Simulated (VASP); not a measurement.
Output of a VASP run:

File OUTCAR:
```
 ion  position               nearest neighbor table
   1  0.000  0.500  0.500-   2 2.63   3 2.63   4 2.63   3 2.63   4 2.63   2 2.63   4 2.63   4 2.63
                             2 2.63   3 2.63   3 2.63   2 2.63
   2  0.500  0.000  0.500-   1 2.63   3 2.63   4 2.63   3 2.63   4 2.63   1 2.63   3 2.63   3 2.63
                             1 2.63   4 2.63   4 2.63   1 2.63
   3  0.500  0.500  0.000-   1 2.63   2 2.63   4 2.63   1 2.63   2 2.63   2 2.63   4 2.63   2 2.63
                             1 2.63   4 2.63   1 2.63   4 2.63
   4  0.000  0.000  0.000-   1 2.63   2 2.63   3 2.63   1 2.63   2 2.63   1 2.63   3 2.63   1 2.63
                             2 2.63   3 2.63   2 2.63   3 2.63
  LATTYP: Found a simple cubic cell.
 ALAT       =     3.7147251490
 Subroutine PRICEL returns:
 Original cell was already a primitive cell.
 Subroutine GETGRP returns: Found 48 space group operations
The static configuration has the point symmetry O_h .
The dynamic configuration has the point symmetry O_h .
 Subroutine INISYM returns: Found 48 space group operations
 Subroutine IBZKPT returns following result:
 Found     35 irreducible k-points:

 Following reciprocal coordinates:
            Coordinates               Weight
  0.000000  0.000000  0.000000      1.000000
  0.125000  0.000000  0.000000      6.000000
  0.250000  0.000000  0.000000      6.000000
  0.375000  0.000000  0.000000      6.000000
  0.500000  0.000000  0.000000      3.000000
  0.125000  0.125000  0.000000     12.000000
  0.250000  0.125000  0.000000     24.000000
  0.375000  0.125000  0.000000     24.000000
  0.500000  0.125000  0.000000     12.000000
  0.250000  0.250000  0.000000     12.000000
  0.375000  0.250000  0.000000     24.000000
  0.500000  0.250000  0.000000     12.000000
  0.375000  0.375000  0.000000     12.000000
  0.500000  0.375000  0.000000     12.000000
  0.500000  0.500000  0.000000      3.000000
  0.125000  0.125000  0.125000      8.000000
  0.250000  0.125000  0.125000     24.000000
  0.375000  0.125000  0.125000     24.000000
  0.500000  0.125000  0.125000     12.000000
  0.250000  0.250000  0.125000     24.000000
  0.375000  0.250000  0.125000     48.000000
  0.500000  0.250000  0.125000     24.000000
  0.375000  0.375000  0.125000     24.000000
  0.500000  0.375000  0.125000     24.000000
  0.500000  0.500000  0.125000      6.000000
  0.250000  0.250000  0.250000      8.000000
  0.375000  0.250000  0.250000     24.000000
  0.500000  0.250000  0.250000     12.000000
  0.375000  0.375000  0.250000     24.000000
  0.500000  0.375000  0.250000     24.000000
  0.500000  0.500000  0.250000      6.000000
  0.375000  0.375000  0.375000      8.000000
  0.500000  0.375000  0.375000     12.000000
  0.500000  0.500000  0.375000      6.000000
  0.500000  0.500000  0.500000      1.000000
   k-points           NKPTS =     35   k-points in BZ     NKDIM =     35   number of bands    NBANDS=     26
   number of dos      NEDOS =    301   number of ions     NIONS =      4
   total plane-waves  NPLWV =  21952
   dimension x,y,z NGX =    28 NGY =   28 NGZ =   28
   dimension x,y,z NGXF=    56 NGYF=   56 NGZF=   56
   ions per type =               3   1
   PREC   = accura    normal or accurate (medium, high low for compatibility)
   ISTART =      0    job   : 0-new  1-cont  2-samecut
   ICHARG =      2    charge: 1-file 2-atom 10-const
   ISPIN  =      1    spin polarized calculation?
   LNONCOLLINEAR =      F non collinear calculations
   LSORBIT =      F    spin-orbit coupling
   INIWAV =      1    electr: 0-lowe 1-rand  2-diag
   ENCUT  =  520.0 eV  38.22 Ry    6.18 a.u.   6.91  6.91  6.91*2*pi/ulx,y,z
   NELM   =    100;   NELMIN=  2; NELMDL= -5     # of ELM steps
   EDIFF  = 0.1E-05   stopping-criterion for ELM
   LREAL  =      F    real-space projection
   NLSPLINE    = F    spline interpolate recip. space projectors
   LMAXMIX     =    6 max onsite mixed and CHGCAR
   VOSKOWN=      0    Vosko Wilk Nusair interpolation
   EDIFFG = -.2E-01   stopping-criterion for IOM
   NSW    =     60    number of steps for IOM
   NBLOCK =      1;   KBLOCK =     60    inner block; outer block
...
```

**OSZICAR**
```
       N       E                     dE             d eps       ncg     rms          rms(c)
DAV:   1     0.368625946815E+03    0.36863E+03   -0.20770E+04  1876   0.277E+03
DAV:   2     0.279289070376E+02   -0.34070E+03   -0.33069E+03  1824   0.447E+02
DAV:   3    -0.634837805268E+01   -0.34277E+02   -0.32337E+02  2224   0.181E+02
DAV:   4    -0.748767462866E+01   -0.11393E+01   -0.11323E+01  2534   0.370E+01
DAV:   5    -0.749946599201E+01   -0.11791E-01   -0.11781E-01  2664   0.323E+00    0.159E+01
DAV:   6    -0.582017737657E+01    0.16793E+01   -0.25256E+01  2044   0.114E+02    0.704E+00
DAV:   7    -0.485795998746E+01    0.96222E+00   -0.64761E+00  2260   0.833E+01    0.521E+00
DAV:   8    -0.483124936620E+01    0.26711E-01   -0.40033E-01  2676   0.910E+00    0.330E+00
DAV:   9    -0.482606556584E+01    0.51838E-02   -0.24842E-01  2796   0.122E+01    0.175E+00
DAV:  10    -0.480398871460E+01    0.22077E-01   -0.11037E-01  2958   0.892E+00    0.164E-01
DAV:  11    -0.480470911448E+01   -0.72040E-03   -0.99807E-03  2556   0.113E+00    0.195E-01
DAV:  12    -0.480455805331E+01    0.15106E-03   -0.35627E-04  2768   0.252E-01    0.546E-02
DAV:  13    -0.480453919045E+01    0.18863E-04   -0.14257E-04  2646   0.124E-01    0.935E-03
DAV:  14    -0.480453912721E+01    0.63233E-07   -0.78513E-06  1780   0.322E-02
   1 F= -.48045391E+01 E0= -.48039610E+01  d E =-.480454E+01
       N       E                     dE             d eps       ncg     rms          rms(c)
DAV:   1    -0.813666190918E+01   -0.33321E+01   -0.59357E+01  2036   0.151E+02    0.137E+01
DAV:   2    -0.554998432804E+01    0.25867E+01   -0.22763E+01  1930   0.116E+02    0.466E+00
DAV:   3    -0.495437196559E+01    0.59561E+00   -0.46229E+00  2082   0.556E+01    0.379E+00
DAV:   4    -0.485389462361E+01    0.10048E+00   -0.22323E-01  2662   0.122E+01    0.232E+00
DAV:   5    -0.481857328037E+01    0.35321E-01   -0.13589E-01  2866   0.910E+00    0.101E+00
DAV:   6    -0.481136634967E+01    0.72069E-02   -0.30877E-02  2854   0.363E+00    0.178E-01
DAV:   7    -0.481151176654E+01   -0.14542E-03   -0.56306E-03  2774   0.990E-01    0.106E-01
DAV:   8    -0.481145357566E+01    0.58191E-04   -0.77381E-04  2740   0.407E-01    0.277E-02
DAV:   9    -0.481144824132E+01    0.53343E-05   -0.48658E-05  2288   0.865E-02    0.119E-02
DAV:  10    -0.481144813053E+01    0.11079E-06   -0.25235E-06  1302   0.271E-02
   2 F= -.48114481E+01 E0= -.48113347E+01  d E =-.690900E-02
       N       E                     dE             d eps       ncg     rms          rms(c)
DAV:   1    -0.566278264826E+01   -0.85133E+00   -0.12735E+01  2030   0.649E+01    0.744E+00
DAV:   2    -0.519692997084E+01    0.46585E+00   -0.78310E+00  1992   0.659E+01    0.365E+00
DAV:   3    -0.484715323334E+01    0.34978E+00   -0.18676E+00  2026   0.431E+01    0.126E+00
DAV:   4    -0.484427870108E+01    0.28745E-02   -0.11702E-01  2424   0.365E+00    0.111E+00
DAV:   5    -0.483725005920E+01    0.70286E-02   -0.37297E-02  2866   0.449E+00    0.369E-01
DAV:   6    -0.483523849437E+01    0.20116E-02   -0.52074E-03  2728   0.123E+00    0.239E-01
DAV:   7    -0.483480853610E+01    0.42996E-03   -0.24651E-03  2800   0.816E-01    0.223E-02
DAV:   8    -0.483481741589E+01   -0.88798E-05   -0.24350E-04  1948   0.160E-01    0.116E-02
DAV:   9    -0.483481772684E+01   -0.31096E-06   -0.37250E-06  1716   0.206E-02
   3 F= -.48348177E+01 E0= -.48345143E+01  d E =-.302786E-01
```

File OUTCAR:
```
------------------------ aborting loop because EDIFF is reached ----------------------------------------
  FORCE on cell =-STRESS in cart. coord.  units (eV):
  Direction    XX          YY          ZZ          XY          YZ          ZX
  --------------------------------------------------------------------------------------
  Total        0.0417635      0.0417635      0.0417635     -0.0000000     -0.0000000     -0.0000000
  in kB        1.2613651      1.2613651      1.2613651     -0.0000000     -0.0000000     -0.0000000
  external PRESSURE =       1.2613651 kB  Pullay stress =       0.0000000 kB
  volume of cell :       53.05
      direct lattice vectors                 reciprocal lattice vectors
     3.757412576  0.000000000  0.000000000     0.266140590  0.000000000 -0.000000000
    -0.000000000  3.757412576 -0.000000000    -0.000000000  0.266140590  0.000000000
     0.000000000 -0.000000000  3.757412576    -0.000000000  0.000000000  0.266140590
  FREE ENERGIE OF THE ION-ELECTRON SYSTEM (eV)
  ---------------------------------------------------
  free  energy   TOTEN  =        -4.8348177268 eV

  energy  without entropy=       -4.8339073759  energy(sigma->0) =       -4.83451428

 reached required accuracy - stopping structural energy minimisation
```
(Selected blocks of OUTCAR.)

POSCAR:
```
Cu3Au
1
    3.7147251490     0.0000000000    -0.0000000000
    0.0000000000     3.7147251490     0.0000000000
    0.0000000000     0.0000000000     3.7147251490
Cu Au
3 1
Direct
  0.0000000000   0.5000000000   0.5000000000
  0.5000000000   0.0000000000   0.5000000000
  0.5000000000   0.5000000000   0.0000000000
  0.0000000000   0.0000000000   0.0000000000
```

Problem. Write an INCAR and KPOINTS that could have produced this output.

Solution. One answer among several that fit: the input of the run itself, rev-vdW-DF2, plane waves, VASP's PBE PAW potentials (set 64).

**KPOINTS**
```
Automatic mesh
0
G
 8 8 8
```

INCAR:
```
EDIFF = 1E-6   ! SCF stop (eV)
ISIF = 3   ! ions, shape and volume
GGA = MK
LCHARG = .False.
PARAM1 = 0.1234568
SIGMA = 0.1   ! width (eV)
LWAVE = .False.
PARAM2 = 0.7114
ZAB_VDW = -1.8867
LASPH = .True.
ALGO = Normal
LMAXMIX = 6   ! l cut-off of mixed one-centre charges
AGGAC = 0.0
NELM = 100
NSW = 60
LREAL = .False.   ! projection in real space or not
ENCUT = 520
ISMEAR = 1
PREC = Accurate
SYSTEM = Cu3Au
IBRION = 2   ! conjugate gradients
LUSE_VDW = .True.
EDIFFG = -0.02
```

POTCAR, in this order: Cu Au (PBE.64 set). Program: vasp_std.

Energy and stress use the plane-wave basis of the starting cell.

The compound is Cu3Au in the L1_2 structure. This run relaxes it. Symmetry was kept, so distortions that lower it aren't found.
